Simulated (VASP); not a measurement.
Level of theory: PW91 GGA, VASP's PBE PAW potentials (set 64) (plane waves; VASP).

Input for VASP

**INCAR**
```
ALGO = Normal
EDIFF = 1E-7
ENCUT = 520
GGA = 91
ISIF = 2
ISMEAR = -5
LASPH = .TRUE.
LCHARG = .TRUE.
LEFG = .TRUE.
LMAXMIX = 4
LORBIT = 11
LREAL = .FALSE.
LWAVE = .FALSE.
NEDOS = 601
NELM = 100
PREC = Accurate
SYSTEM = MoSe2
```

File POSCAR:
```
MoSe2
1
    1.6658714222    -2.8853743791     0.0000000000
    1.6658714222     2.8853743791     0.0000000000
    0.0000000000     0.0000000000    14.1801653111
Mo Se
2 4
Direct
  0.3333330000   0.6666670000   0.2500000000
  0.6666670000   0.3333330000   0.7500000000
  0.3333330000   0.6666670000   0.8677485918
  0.6666670000   0.3333330000   0.3677485918
  0.6666670000   0.3333330000   0.1322514082
  0.3333330000   0.6666670000   0.6322514082
```

File KPOINTS:
```
kpoints
0
gamma
  9 9 2
0 0 0
```

POTCAR, in this order: Mo_sv Se (PBE.64 set). Program: vasp_std.

Output

OUTCAR:
```
 ion  position               nearest neighbor table
   1  0.333  0.667  0.250-   4 2.55   5 2.55   4 2.55   5 2.55   4 2.55   5 2.55
   2  0.667  0.333  0.750-   3 2.55   6 2.55   3 2.55   6 2.55   3 2.55   6 2.55
   3  0.333  0.667  0.868-   2 2.55   2 2.55   2 2.55
   4  0.667  0.333  0.368-   1 2.55   1 2.55   1 2.55
   5  0.667  0.333  0.132-   1 2.55   1 2.55   1 2.55
   6  0.333  0.667  0.632-   2 2.55   2 2.55   2 2.55
  LATTYP: Found a hexagonal cell.
 ALAT       =     3.3317432228
 C/A-ratio  =     4.2560798845
 Subroutine PRICEL returns:
 Original cell was already a primitive cell.
 Subroutine GETGRP returns: Found 24 space group operations
The static configuration has the point symmetry D_3d.
 The point group associated with its full space group is D_6h.
The dynamic configuration has the point symmetry D_3d.
 Subroutine INISYM returns: Found 24 space group operations
 Subroutine IBZKPT returns following result:
 Found     24 irreducible k-points:

 Following reciprocal coordinates:
            Coordinates               Weight
  0.000000  0.000000  0.000000      1.000000
  0.111111 -0.000000  0.000000      6.000000
  0.222222 -0.000000  0.000000      6.000000
  0.333333  0.000000  0.000000      6.000000
  0.444444 -0.000000  0.000000      6.000000
  0.111111  0.111111  0.000000      6.000000
  0.222222  0.111111  0.000000     12.000000
  0.333333  0.111111  0.000000     12.000000
  0.444444  0.111111  0.000000      6.000000
  0.222222  0.222222  0.000000      6.000000
  0.333333  0.222222  0.000000     12.000000
  0.333333  0.333333  0.000000      2.000000
  0.000000  0.000000  0.500000      1.000000
  0.111111 -0.000000  0.500000      6.000000
  0.222222 -0.000000  0.500000      6.000000
  0.333333  0.000000  0.500000      6.000000
  0.444444 -0.000000  0.500000      6.000000
  0.111111  0.111111  0.500000      6.000000
...
```

**OSZICAR**
```
       N       E                     dE             d eps       ncg     rms          rms(c)
DAV:   1     0.443213777769E+03    0.44321E+03   -0.28805E+04  1680   0.154E+03
DAV:   2    -0.162766219737E+02   -0.45949E+03   -0.44944E+03  1868   0.374E+02
DAV:   3    -0.415574873329E+02   -0.25281E+02   -0.25076E+02  1909   0.756E+01
DAV:   4    -0.421514171803E+02   -0.59393E+00   -0.59215E+00  1811   0.110E+01
DAV:   5    -0.421676404695E+02   -0.16223E-01   -0.16211E-01  2054   0.160E+00    0.241E+01
DAV:   6    -0.408864299750E+02    0.12812E+01   -0.19878E+01  1627   0.221E+01    0.752E+00
DAV:   7    -0.403641031665E+02    0.52233E+00   -0.12086E+01  1669   0.155E+01    0.659E+00
DAV:   8    -0.399950208692E+02    0.36908E+00   -0.15992E+00  1938   0.643E+00    0.161E+00
DAV:   9    -0.399965012451E+02   -0.14804E-02   -0.15812E-01  1984   0.191E+00    0.910E-01
DAV:  10    -0.399920903013E+02    0.44109E-02   -0.33380E-02  1956   0.101E+00    0.140E-01
DAV:  11    -0.399924588171E+02   -0.36852E-03   -0.10219E-03  1784   0.182E-01    0.571E-02
DAV:  12    -0.399925081796E+02   -0.49362E-04   -0.40217E-04  1928   0.110E-01    0.177E-02
DAV:  13    -0.399925375450E+02   -0.29365E-04   -0.47483E-05  1789   0.333E-02    0.109E-02
DAV:  14    -0.399925411616E+02   -0.36166E-05   -0.13439E-05  2019   0.172E-02    0.279E-03
DAV:  15    -0.399925415701E+02   -0.40847E-06   -0.65563E-07  1590   0.358E-03    0.217E-03
DAV:  16    -0.399925416973E+02   -0.12719E-06   -0.32212E-07  1539   0.242E-03    0.543E-04
DAV:  17    -0.399925416951E+02    0.22119E-08   -0.21933E-08  1213   0.771E-04
   1 F= -.39992542E+02 E0= -.39992542E+02  d E =0.000000E+00
```

OUTCAR:
```
------------------------ aborting loop because EDIFF is reached ----------------------------------------
  FORCE on cell =-STRESS in cart. coord.  units (eV):
  Direction    XX          YY          ZZ          XY          YZ          ZX
  --------------------------------------------------------------------------------------
  Total       -0.0878200     -0.0878201      0.1159715      0.0000000      0.0000000      0.0000000
  in kB       -1.0321654     -1.0321658      1.3630351      0.0000000      0.0000000      0.0000000
  external PRESSURE =      -0.2337654 kB  Pullay stress =       0.0000000 kB
  volume of cell :      136.32
      direct lattice vectors                 reciprocal lattice vectors
     1.665871422 -2.885374379  0.000000000     0.300143212 -0.173287738  0.000000000
     1.665871422  2.885374379  0.000000000     0.300143212  0.173287738  0.000000000
     0.000000000  0.000000000 14.180165311     0.000000000  0.000000000  0.070521040
  FREE ENERGIE OF THE ION-ELECTRON SYSTEM (eV)
  ---------------------------------------------------
  free  energy   TOTEN  =       -39.9925416951 eV

  energy  without entropy=      -39.9925416951  energy(sigma->0) =      -39.99254170

 total charge

# of ion       s       p       d       tot
------------------------------------------
    1        2.267   6.175   3.923  12.365
    2        2.267   6.175   3.923  12.365
    3        1.480   2.321   0.059   3.861
    4        1.480   2.321   0.059   3.861
    5        1.480   2.321   0.059   3.861
    6        1.480   2.321   0.059   3.861
--------------------------------------------------
tot         10.454  21.637   8.081  40.172

 Electric field gradients after diagonalization (V/A^2)
 (convention: |V_zz| > |V_xx| > |V_yy|)
----------------------------------------------------------------------
 ion       V_xx      V_yy      V_zz     asymmetry (V_yy - V_xx)/ V_zz
----------------------------------------------------------------------
   1      37.044    37.038   -74.083       0.000
   2      37.044    37.038   -74.083       0.000
   3      50.617    50.617  -101.233       0.000
   4      50.617    50.617  -101.233       0.000
   5      50.617    50.617  -101.233       0.000
   6      50.617    50.617  -101.233       0.000
```
(Selected blocks of OUTCAR.)

Without a dispersion term in the relaxation, distances and binding between the weakly bound layers, chains or molecules are unreliable, and so is what depends on them.

The compound is MoSe2 in the 2H layered structure. It was relaxed first, which changed the volume by +12 %.
